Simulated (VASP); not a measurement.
# Rb2ClF (R-3m) in VASP: single point with r2SCAN

Aim: the single point of Rb2ClF with r2SCAN.

All numbers are computed with VASP 6.6.1; they aren't measurements. Logs are shortened: lines on timing, memory, paths and dates and some standing lists are left out, and cuts for length are marked.

## Step 1: The cell of the first run

It takes space group R-3m (No. 166, trigonal). Conventional cell: a = 4.295 Å, b = 4.295 Å, c = 21.400 Å, α = 90.00°, β = 90.00°, γ = 120.00°. Within 3.8 Å of F (site symmetry -3m) lie 6 Rb at 2.90 Å. Cl (site symmetry -3m) has 6 Rb at 3.23 Å and 6 Cl at 4.30 Å and 6 F at 4.34 Å within 4.4 Å. Rb (site symmetry 3m) has 3 F at 2.90 Å and 3 Cl at 3.23 Å and 3 Rb at 3.89 Å within 3.9 Å.

## Step 2: Single point, r2SCAN

Contents of POSCAR:

```
Rb2ClF
1.0
    2.1475516685      1.2398895339      7.1333826975
   -2.1475516685      1.2398895339      7.1333826975
    0.0000000000     -2.4797790678      7.1333826975
F Cl Rb
1 1 2
Direct
    1.0000000000      0.0000000000      0.0000000000
    0.5000000000      0.5000000000      0.5000000000
    0.2633912844      0.2633912844      0.2633912844
    0.7366087156      0.7366087156      0.7366087156
```

Contents of INCAR.step1:

```
SYSTEM = Rb2ClF
PREC = Accurate ; ENCUT = 660
ISMEAR = 0 ; SIGMA = 0.01
LREAL = .False. ; LASPH = .True.
NELM = 120 ; NBANDS = 24
GGA = PE ; ALGO = Normal
EDIFF = 1E-5 ; LWAVE = .True.
LCHARG = .False. ; GGA_COMPAT = .False.
```

Contents of INCAR.step2:

```
SYSTEM = Rb2ClF
PREC = Accurate ; ENCUT = 660
EDIFF = 1E-6 ; ISMEAR = 0
SIGMA = 0.01 ; LREAL = .False.
LASPH = .True. ; NELM = 120
ALGO = Normal ; ISIF = 2
LWAVE = .False. ; LCHARG = .False.
METAGGA = R2SCAN ; LMIXTAU = .True.
NBANDS = 24 ; ISTART = 1
GGA_COMPAT = .False.
```

Contents of KPOINTS:

```
regular mesh
0
Gamma
  6 6 6
  0 0 0
```

Potentials or basis: VASP PAW PBE potentials, release 64 (F, Cl, Rb_sv).

Started as:

```console
> cat potpaw_PBE.64/F/POTCAR potpaw_PBE.64/Cl/POTCAR potpaw_PBE.64/Rb_sv/POTCAR > POTCAR
> cp INCAR.step1 INCAR
> mpirun -np 1 vasp_std > vasp.out
> cp INCAR.step2 INCAR
> mpirun -np 1 vasp_std > vasp.out
```

OUTCAR:

```text
SYSTEM = Rb2ClF
   PREC = Accurate
   ENCUT = 660
   EDIFF = 1E-6
   ISMEAR = 0
   LREAL = .False.
   LASPH = .True.
   NELM = 120
   ISIF = 2
   METAGGA = R2SCAN
   ISTART = 1

 ion  position               nearest neighbor table
   1  0.000  0.000  0.000-   4 2.90   3 2.90   4 2.90   4 2.90   3 2.90   3 2.90
   2  0.500  0.500  0.500-   3 3.23   4 3.23   3 3.23   3 3.23   4 3.23   4 3.23
   3  0.263  0.263  0.263-   1 2.90   1 2.90   1 2.90   2 3.23   2 3.23   2 3.23   4 3.89   4 3.89
                             4 3.89   4 4.83   4 4.83   4 4.83   4 5.79   4 5.79   4 5.79
   4  0.737  0.737  0.737-   1 2.90   1 2.90   1 2.90   2 3.23   2 3.23   2 3.23   3 3.89   3 3.89
                             3 3.89   3 4.83   3 4.83   3 4.83   3 5.79   3 5.79   3 5.79

  LATTYP: Found a trigonal (rhomboedric) cell.
 ALAT       =     7.5521157919
 COS(alpha) =     0.8382739579

  Lattice vectors:

 A1 = (   2.1475516685,   1.2398895339,   7.1333826975)
 A2 = (  -2.1475516685,   1.2398895339,   7.1333826975)
 A3 = (   0.0000000000,  -2.4797790678,   7.1333826975)

Analysis of symmetry for initial positions (statically):
=====================================================================
 Subroutine PRICEL returns:
 Original cell was already a primitive cell.

 Routine SETGRP: Setting up the symmetry group for a
 trigonal (rhombohedral) supercell.

 Subroutine GETGRP returns: Found 12 space group operations
 (whereof 12 operations were pure point group operations)
 out of a pool of 12 trial point group operations.

The static configuration has the point symmetry D_3d.

Analysis of symmetry for dynamics (positions and initial velocities):
=====================================================================
 Subroutine PRICEL returns:
 Original cell was already a primitive cell.

 Routine SETGRP: Setting up the symmetry group for a
 trigonal (rhombohedral) supercell.

 Subroutine GETGRP returns: Found 12 space group operations
 (whereof 12 operations were pure point group operations)
 out of a pool of 12 trial point group operations.

The dynamic configuration has the point symmetry D_3d.

 Subroutine INISYM returns: Found 12 space group operations
 (whereof 12 operations are pure point group operations),
 and found     1 'primitive' translations

----------------------------------------------------------------------------------------

[... 95 lines left out ...]
   NELM   =    120;   NELMIN=  2; NELMDL=  0     # of ELM steps
   EDIFF  = 0.1E-05   stopping-criterion for ELM
   LREAL  =      F    real-space projection
   EDIFFG = 0.1E-04   stopping-criterion for IOM
   NSW    =      0    number of steps for IOM
   IBRION =     -1    ionic relax: 0-MD 1-quasi-New 2-CG
   NFREE  =      0    steps in history (QN), initial steepest desc. (CG)
   ISIF   =      2    stress and relaxation
   ISYM   =      2    0-nonsym 1-usesym 2-fastsym
   POTIM  = 0.5000    time-step for ionic-motion
   TEBEG  =    0.0;   TEEND  =   0.0 temperature during run
   PSTRESS=    0.0 pullay stress
   NELECT =      32.0000    total number of electrons
   NUPDOWN=      -1.0000    fix difference up-down
   EMIN   =  10.00;   EMAX   =-10.00  energy-range for DOS
   EFERMI =   0.00;   METHOD = LEGACY
   ISMEAR =     0;   SIGMA  =   0.01  broadening in eV -4-tet -1-fermi 0-gaus
   EFERMI_NEDOS =   21; number of points for ismear=-14 and -15
   IALGO  =     38    algorithm
   IMIX   =      4    mixing-type and parameters
     AMIX     =   0.40;   BMIX     =  1.00
     AMIX_MAG =   1.60;   BMIX_MAG =  1.00
  volume/ion in A,a.u.               =      28.49       192.27
  Fermi-wavevector in a.u.,A,eV,Ry     =   1.072014  2.025812 15.635999  1.149214
  Thomas-Fermi vector in A             =   2.207771
   LORBIT       =      0    0 simple, 1 ext, 2 COOP (PROOUT), +10 PAW based schemes
   METAGGA = R2SCAN    functional components
   LHFCALC =     F    Hartree Fock is set to
   AEXX    =    0.0000 exact exchange contribution
   IVDW    =     0    specifies the selected vdW correction
   LEPSILON=     F    determine dielectric tensor
   LRPA    =     F    only Hartree local field effects (RPA)
 non-spin polarized calculation
 Gauss-broadening in eV      SIGMA  =   0.01
  energy-cutoff  :      660.00
  volume of cell :      113.97
 maximum number of plane-waves:      4420
   NGX = 31   NGY = 31   NGZ = 31

 number of electron      31.9999998 magnetization

 Free energy of the ion-electron system (eV)
  ---------------------------------------------------
  ext. energy  EPLUGINS =         0.00000000
  ---------------------------------------------------
  free energy    TOTEN  =       -47.01630752 eV

  energy without entropy =      -47.01630752  energy(sigma->0) =      -47.01630752

 E-fermi :  -2.0089     XC(G=0):  -8.2573

 val. band max:       -2.0644275246   @ k =   0.0000   0.0000   0.0000
 cond. band min:       3.4300029079   @ k =   0.0000   0.0000   0.0000
 fundamental gap:      5.4944304325
 Fermi energy:        -2.0089375958

 k-point     1 :       0.0000    0.0000    0.0000
  band No.  band energies     occupation
      1     -26.8715      2.00000
      2     -26.7871      2.00000
      3     -22.6067      2.00000
      4     -14.7818      2.00000
      5     -10.4569      2.00000
      6     -10.2904      2.00000
[... 637 lines left out ...]
     23       9.2131      0.00000
     24       9.4487      0.00000

 [... further k-points ...]

------------------------ aborting loop because EDIFF is reached ----------------------------------------

  FORCE on cell =-STRESS in cart. coord.  units (eV):
  Direction    XX          YY          ZZ          XY          YZ          ZX
  --------------------------------------------------------------------------------------
  -------------------------------------------------------------------------------------
  Total       -0.0287649     -0.0287649     -0.0274740      0.0000000     -0.0000000      0.0000000
  in kB       -0.4043896     -0.4043896     -0.3862414      0.0000000     -0.0000000      0.0000000
  external PRESSURE =      -0.3983402 kB  Pullay stress =       0.0000000 kB

 VOLUME and BASIS-vectors are now :
 -----------------------------------------------------------------------------
  energy-cutoff  :      660.00
  volume of cell :      113.97
      direct lattice vectors                 reciprocal lattice vectors
     2.147551668  1.239889534  7.133382698     0.232823269  0.134420577  0.046728649
    -2.147551668  1.239889534  7.133382698    -0.232823269  0.134420577  0.046728649
     0.000000000 -2.479779068  7.133382698     0.000000000 -0.268841154  0.046728649

 POSITION                                       TOTAL-FORCE (eV/Angst)
 -----------------------------------------------------------------------------------
      0.00000      0.00000      0.00000         0.000000     -0.000000     -0.000000
      0.00000      0.00000     10.70007         0.000000     -0.000000      0.000000
      0.00000      0.00000      5.63661         0.000000      0.000000     -0.005230
      0.00000      0.00000     15.76354         0.000000     -0.000000      0.005230
 -----------------------------------------------------------------------------------
    total drift:                                0.000000      0.000000     -0.000000

  FREE ENERGIE OF THE ION-ELECTRON SYSTEM (eV)
  ---------------------------------------------------
  free  energy   TOTEN  =       -47.0163075152 eV

  energy  without entropy=      -47.0163075152  energy(sigma->0) =      -47.01630752
```

OSZICAR.step1:

```text
N       E                     dE             d eps       ncg     rms          rms(c)
DAV:   1     0.210365390186E+03    0.21037E+03   -0.16132E+04  1536   0.140E+03
DAV:   2    -0.349675285682E+01   -0.21386E+03   -0.20248E+03  2320   0.264E+02
DAV:   3    -0.161978859100E+02   -0.12701E+02   -0.12630E+02  2176   0.632E+01
DAV:   4    -0.164561024892E+02   -0.25822E+00   -0.25806E+00  2312   0.813E+00
DAV:   5    -0.164597997984E+02   -0.36973E-02   -0.36972E-02  2096   0.862E-01    0.727E+00
DAV:   6    -0.146457031867E+02    0.18141E+01   -0.57003E+00  2016   0.157E+01    0.439E+00
DAV:   7    -0.145982656076E+02    0.47438E-01   -0.49363E-01  2224   0.387E+00    0.267E+00
DAV:   8    -0.145858317346E+02    0.12434E-01   -0.11420E-01  1704   0.218E+00    0.612E-01
DAV:   9    -0.145899474709E+02   -0.41157E-02   -0.28487E-02  1952   0.939E-01    0.203E-01
DAV:  10    -0.145908832931E+02   -0.93582E-03   -0.51894E-03  1912   0.377E-01    0.103E-01
DAV:  11    -0.145916065157E+02   -0.72322E-03   -0.17911E-03  1776   0.232E-01    0.482E-02
DAV:  12    -0.145916243033E+02   -0.17788E-04   -0.23637E-04  2016   0.895E-02    0.700E-03
DAV:  13    -0.145916367426E+02   -0.12439E-04   -0.21710E-05  1600   0.295E-02    0.238E-03
DAV:  14    -0.145916380065E+02   -0.12639E-05   -0.20499E-06  1464   0.101E-02
   1 F= -.14591638E+02 E0= -.14591638E+02  d E =-.162189E-15
```

Run time: 19 min. Hardware: 1 thread of Intel Xeon 8481C, shared host; peak memory 0.71 GiB.

What came out:

| Quantity | Value |
| --- | --- |
| Free energy | -47.0163 eV |
| Pressure | 0.0 GPa |
| Largest force | 0.005 eV/Å |
| Band gap on the k mesh | 5.49 eV |

Forces in eV/Å, atoms in the order of the input:
```
F    0.000  0.000  0.000
Cl   0.000  0.000  0.000
Rb   0.000  0.000 -0.005
Rb   0.000  0.000  0.005
```

Levels at points of the mesh, in eV from the valence-band top:
```tsv
k point	band 12	band 13	band 14	band 15	band 16	band 17	band 18	band 19	band 20	band 21
(0.00, 0.00, 0.00)	-1.09	-1.09	-0.40	0.00	0.00	5.49	7.93	8.36	9.08	9.08
(0.50, 0.00, 0.00)	-1.01	-0.93	-0.68	-0.44	-0.16	7.36	7.83	8.33	9.26	10.66
(0.50, 0.50, 0.00)	-1.03	-0.96	-0.57	-0.38	-0.14	6.78	8.10	8.90	9.08	10.57
(0.50, 0.50, 0.50)	-1.07	-1.07	-0.66	-0.03	-0.03	6.77	6.91	7.73	9.80	9.81
```

Caveat: the PAW data sets were made with another functional, which shifts forces and pressure a little. A k mesh can miss the band edges.
